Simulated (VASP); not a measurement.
# LuBiN2 (alpha-NaFeO2 type (invented)) (C2/m) in VASP: relaxation of the atoms with PBEsol

Aim: the relaxation of the atoms of LuBiN2 (alpha-NaFeO2 type (invented)) with PBEsol.

All numbers are computed with VASP 6.6.1; they aren't measurements. Logs are shortened: lines on timing, memory, paths and dates and some standing lists are left out, and cuts for length are marked.

## (1) The cell of the first run

Symmetry: C2/m, No. 12, monoclinic system. The conventional cell has a = 5.968 Å, b = 3.463 Å, c = 6.084 Å, α = 90.00°, β = 109.09°, γ = 90.00°. Bi (site symmetry 2/m) has 6 N at 2.56 to 2.57 Å and 6 Bi at 3.45 to 3.46 Å and 6 Lu at 3.50 Å within 3.6 Å. Within 3.1 Å of Lu (site symmetry 2/m) lie 6 N at 2.36 Å. Within 3.3 Å of N (site symmetry m) lie 3 Lu at 2.36 Å and 3 Bi at 2.56 to 2.57 Å and 3 N at 3.21 to 3.22 Å.

## (2) Relaxation of the atoms, PBEsol (strain xx of +0.005)

File INCAR:

```
PREC     = Accurate       # precision mode
ENCUT    = 520            # plane-wave cutoff, eV
EDIFF    = 1E-6           # SCF threshold, eV
ISMEAR   = 0              # smearing method
SIGMA    = 0.01           # smearing width, eV
LREAL    = F              # projectors in reciprocal space
LASPH    = T              # aspherical terms in the spheres
NELM     = 60             # most SCF steps
ALGO     = Normal         # electronic algorithm
ISIF     = 2              # what is computed and relaxed
LWAVE    = F              # write WAVECAR
LCHARG   = F              # write CHGCAR
GGA      = PS             # functional
IBRION   = 2              # ionic algorithm
NSW      = 50             # ionic steps
EDIFFG   = -0.002         # ionic threshold
KPAR     = 4
```

File KPOINTS:

```
regular mesh
0
Gamma
  9 9 9
```

File POSCAR:

```
LuBiN2
1.0
    1.7315461173      0.9947349422      5.7495083944
   -1.7315461173      0.9947349422      5.7495083944
    0.0000000000     -1.9894698844      5.7495083944
Bi Lu N
1 1 2
Direct
    1.0000000000      0.0000000000      0.0000000000
    0.5000000000      0.5000000000      0.5000000000
    0.2397555205      0.2397555205      0.2397555205
    0.7602444795      0.7602444795      0.7602444795
```

Potentials or basis: VASP PAW PBE potentials, release 64 (Bi_d, Lu, N).

On the command line:

```bash
cat potpaw_PBE.64/Bi_d/POTCAR potpaw_PBE.64/Lu/POTCAR potpaw_PBE.64/N/POTCAR > POTCAR
mpirun -np 4 vasp_std > vasp.out
```

OUTCAR:

```text
PREC = Accurate
   ENCUT = 520
   EDIFF = 1E-6
   ISMEAR = 0
   LREAL = F
   LASPH = T
   NELM = 60
   ISIF = 2
   GGA = PS
   IBRION = 2
   NSW = 50
   EDIFFG = -0.002

 ion  position               nearest neighbor table
   1  0.000  0.000  0.000-   4 2.56   3 2.56   4 2.57   4 2.57   3 2.57   3 2.57   2 3.50   2 3.50
                             2 3.50   2 3.50   2 3.50   2 3.50
   2  0.500  0.500  0.500-   3 2.36   4 2.36   3 2.36   3 2.36   4 2.36   4 2.36   1 3.50   1 3.50
                             1 3.50   1 3.50   1 3.50   1 3.50
   3  0.240  0.240  0.240-   2 2.36   2 2.36   2 2.36   1 2.56   1 2.57   1 2.57
   4  0.760  0.760  0.760-   2 2.36   2 2.36   2 2.36   1 2.56   1 2.57   1 2.57

  LATTYP: Found a base centered monoclinic cell.
 ALAT       =     5.9684096532
 B/A-ratio  =     0.5802370206
 C/A-ratio  =     1.0193640135
 COS(beta)  =    -0.3270012762

  Lattice vectors:

 A1 = (   1.7315461173,   2.9842048266,   0.0000000000)
 A2 = (  -1.7315461173,   2.9842048266,   0.0000000000)
 A3 = (   0.0000000000,  -1.9894698844,   5.7495083944)

Analysis of symmetry for initial positions (statically):
=====================================================================
 Subroutine PRICEL returns:
 Original cell was already a primitive cell.

 Routine SETGRP: Setting up the symmetry group for a
 base centered monoclinic supercell.

 Subroutine GETGRP returns: Found  4 space group operations
 (whereof  4 operations were pure point group operations)
 out of a pool of  4 trial point group operations.

The static configuration has the point symmetry C_2h.

Analysis of symmetry for dynamics (positions and initial velocities):
=====================================================================
 Subroutine PRICEL returns:
 Original cell was already a primitive cell.

 Routine SETGRP: Setting up the symmetry group for a
 base centered monoclinic supercell.

 Subroutine GETGRP returns: Found  4 space group operations
 (whereof  4 operations were pure point group operations)
 out of a pool of  4 trial point group operations.

The dynamic configuration has the point symmetry C_2h.

 Subroutine INISYM returns: Found  4 space group operations
 (whereof  4 operations are pure point group operations),
 and found     1 'primitive' translations

----------------------------------------------------------------------------------------

                                     Primitive cell

  volume of cell :      59.4187

  direct lattice vectors                    reciprocal lattice vectors
     1.731546117  0.994734942  5.749508394     0.288759274  0.167548821  0.057975971
    -1.731546117  0.994734942  5.749508394    -0.288759274  0.167548821  0.057975971
     0.000000000 -1.989469884  5.749508394     0.000000000 -0.335097642  0.057975971

  length of vectors
     6.086427223  6.086427223  6.083982018     0.338844712  0.338844712  0.340075937

  position of ions in fractional coordinates (direct lattice)
     0.000000000  0.000000000  0.000000000
     0.500000000  0.500000000  0.500000000
     0.239755520  0.239755520  0.239755520
     0.760244480  0.760244480  0.760244480

  ion indices of the primitive-cell ions
   primitive index   ion index
                 1           1
                 2           2
                 3           3
                 4           4

----------------------------------------------------------------------------------------

 KPOINTS: regular mesh

Automatic generation of k-mesh.
 Grid dimensions read from file:
 generate k-points for:    9    9    9

 Generating k-lattice:

  Cartesian coordinates                     Fractional coordinates (reciprocal lattice)
     0.032084364  0.018616536  0.006441775     0.111111111  0.000000000  0.000000000
    -0.032084364  0.018616536  0.006441775     0.000000000  0.111111111  0.000000000
     0.000000000 -0.037233071  0.006441775     0.000000000  0.000000000  0.111111111

  Length of vectors
     0.037649412  0.037649412  0.037786215

  Shift w.r.t. Gamma in fractional coordinates (k-lattice)
     0.000000000  0.000000000  0.000000000

 Subroutine IBZKPT returns following result:
 ===========================================

 Found    205 irreducible k-points:

 Following reciprocal coordinates:
            Coordinates               Weight
  0.000000  0.000000  0.000000      1.000000
  0.111111  0.000000 -0.000000      4.000000
  0.222222 -0.000000  0.000000      4.000000
  0.333333  0.000000  0.000000      4.000000
  0.444444 -0.000000  0.000000      4.000000
  0.111111  0.111111 -0.000000      2.000000
[... 16 lines left out ...]
 -0.333333  0.333333  0.000000      2.000000
  0.444444  0.444444  0.000000      2.000000
 [... further k-points ...]
   k-points           NKPTS =    205   k-points in BZ     NKDIM =    205   number of bands    NBANDS=     30
   number of dos      NEDOS =    301   number of ions     NIONS =      4
   total plane-waves  NPLWV = 110592
   dimension x,y,z NGX =    48 NGY =   48 NGZ =   48
   dimension x,y,z NGXF=    96 NGYF=   96 NGZF=   96
   ions per type =               1   1   2
   NGX,Y,Z   is equivalent  to a cutoff of  13.11, 13.11, 13.12 a.u.
   NGXF,Y,Z  is equivalent  to a cutoff of  26.22, 26.22, 26.23 a.u.
 SYSTEM =  unknown system
   PREC   = accura    normal or accurate (medium, high low for compatibility)
   ISTART =      0    job   : 0-new  1-cont  2-samecut
   ICHARG =      2    charge: 1-file 2-atom 10-const
   ISPIN  =      1    spin polarized calculation?
   LNONCOLLINEAR =      F non collinear calculations
   LSORBIT =      F    spin-orbit coupling
   LASPH  =      T    aspherical Exc in radial PAW
   ENCUT  =  520.0 eV  38.22 Ry    6.18 a.u.  11.32 11.32 11.31*2*pi/ulx,y,z
   NELM   =     60;   NELMIN=  2; NELMDL= -5     # of ELM steps
   EDIFF  = 0.1E-05   stopping-criterion for ELM
   LREAL  =      F    real-space projection
   EDIFFG = -.2E-02   stopping-criterion for IOM
   NSW    =     50    number of steps for IOM
   IBRION =      2    ionic relax: 0-MD 1-quasi-New 2-CG
   NFREE  =      1    steps in history (QN), initial steepest desc. (CG)
   ISIF   =      2    stress and relaxation
   ISYM   =      2    0-nonsym 1-usesym 2-fastsym
   POTIM  = 0.5000    time-step for ionic-motion
   TEBEG  =    0.0;   TEEND  =   0.0 temperature during run
   PSTRESS=    0.0 pullay stress
   NELECT =      50.0000    total number of electrons
   NUPDOWN=      -1.0000    fix difference up-down
   EMIN   =  10.00;   EMAX   =-10.00  energy-range for DOS
   EFERMI =   0.00;   METHOD = LEGACY
   ISMEAR =     0;   SIGMA  =   0.01  broadening in eV -4-tet -1-fermi 0-gaus
   EFERMI_NEDOS =   21; number of points for ismear=-14 and -15
   IALGO  =     38    algorithm
   IMIX   =      4    mixing-type and parameters
     AMIX     =   0.40;   BMIX     =  1.00
     AMIX_MAG =   1.60;   BMIX_MAG =  1.00
  volume/ion in A,a.u.               =      14.85       100.24
  Fermi-wavevector in a.u.,A,eV,Ry     =   1.545576  2.920715 32.501668  2.388805
  Thomas-Fermi vector in A             =   2.650935
   LORBIT       =      0    0 simple, 1 ext, 2 COOP (PROOUT), +10 PAW based schemes
   GGA     = PS    functional components
   LHFCALC =     F    Hartree Fock is set to
   AEXX    =    0.0000 exact exchange contribution
   IVDW    =     0    specifies the selected vdW correction
   LEPSILON=     F    determine dielectric tensor
   LRPA    =     F    only Hartree local field effects (RPA)
 conjugate gradient relaxation of ions
 non-spin polarized calculation
 Gauss-broadening in eV      SIGMA  =   0.01
  energy-cutoff  :      520.00
  volume of cell :       59.42
 maximum number of plane-waves:      1620
 NGX is ok and might be reduce to    48
   NGX = 23   NGY = 23   NGZ = 23

--------------------------------------- Ionic step        1  -------------------------------------------

 number of electron      50.0000004 magnetization

 Free energy of the ion-electron system (eV)
  ---------------------------------------------------
  ext. energy  EPLUGINS =         0.00000000
  ---------------------------------------------------
  free energy    TOTEN  =       -28.75346151 eV

  energy without entropy =      -28.75346151  energy(sigma->0) =      -28.75346151

------------------------ aborting loop because EDIFF is reached ----------------------------------------

  FORCE on cell =-STRESS in cart. coord.  units (eV):
  Direction    XX          YY          ZZ          XY          YZ          ZX
  --------------------------------------------------------------------------------------
  -------------------------------------------------------------------------------------
  Total       -0.3435864      0.0322420     -0.0452295      0.0000000     -0.0300366      0.0000000
  in kB       -9.2645257      0.8693777     -1.2195752      0.0000000     -0.8099115      0.0000000
  external PRESSURE =      -3.2049078 kB  Pullay stress =       0.0000000 kB
[... 61 lines left out ...]
  energy  without entropy=      -28.7535208339  energy(sigma->0) =      -28.75352083

--------------------------------------- Ionic step        3  -------------------------------------------

 number of electron      50.0000004 magnetization

 Free energy of the ion-electron system (eV)
  ---------------------------------------------------
  ext. energy  EPLUGINS =         0.00000000
  ---------------------------------------------------
  free energy    TOTEN  =       -28.75352959 eV

  energy without entropy =      -28.75352959  energy(sigma->0) =      -28.75352959

 E-fermi :   7.2933     XC(G=0): -12.1220

 val. band max:        7.2222424836   @ k =   0.4444   0.4444   0.4444
 cond. band min:       7.6940239156   @ k =   0.4444   0.4444   0.4444
 fundamental gap:      0.4717814320
 Fermi energy:         7.2933417199

 k-point     1 :       0.0000    0.0000    0.0000
  band No.  band energies     occupation
      1     -48.1901      2.00000
      2     -19.1323      2.00000
      3     -18.7204      2.00000
      4     -18.7179      2.00000
      5     -16.2883      2.00000
      6     -16.2836      2.00000
[... 781 lines left out ...]
     29      11.2322      0.00000
     30      12.6627      0.00000

 [... further k-points ...]

------------------------ aborting loop because EDIFF is reached ----------------------------------------

  FORCE on cell =-STRESS in cart. coord.  units (eV):
  Direction    XX          YY          ZZ          XY          YZ          ZX
  --------------------------------------------------------------------------------------
  -------------------------------------------------------------------------------------
  Total       -0.3591033      0.0163624     -0.0545229      0.0000000     -0.0302573      0.0000000
  in kB       -9.6829265      0.4411979     -1.4701655      0.0000000     -0.8158642      0.0000000
  external PRESSURE =      -3.5706314 kB  Pullay stress =       0.0000000 kB
[... 19 lines left out ...]
  FREE ENERGIE OF THE ION-ELECTRON SYSTEM (eV)
  ---------------------------------------------------
  free  energy   TOTEN  =       -28.7535295927 eV

  energy  without entropy=      -28.7535295927  energy(sigma->0) =      -28.75352959

 reached required accuracy - stopping structural energy minimisation
```

Wall time 3.8 min (4 MPI ranks of Intel Xeon 6975P-C (Granite Rapids), shared host); peak memory 0.65 GiB.

Results:

| Property | Result |
| --- | --- |
| Free energy | -28.7535 eV |
| Energy gained by relaxing | 0.0 meV/atom |
| Ionic steps | 3 |
| Pressure after relaxing | -0.4 GPa |
| Band gap on the k mesh | 0.47 eV |

Final structure:
```xyz
4
Lattice="1.7315 0.9947 5.7495 -1.7315 0.9947 5.7495 0.0000 -1.9895 5.7495" Properties=species:S:1:pos:R:3 pbc="T T T"
Bi    0.0000    0.0000    0.0000
Lu    0.0000    0.0000    8.6243
N     0.0000    0.0000    4.1376
N     0.0000    0.0000   13.1109
```

Caveat: the cell differs from its parent crystal (strain xx of +0.005); the PAW data sets were made with another functional, which shifts forces and pressure a little; spin-orbit coupling is left out, which moves the levels of the heavy elements; an odd mesh through Γ misses points on the zone boundary, where band edges can lie.
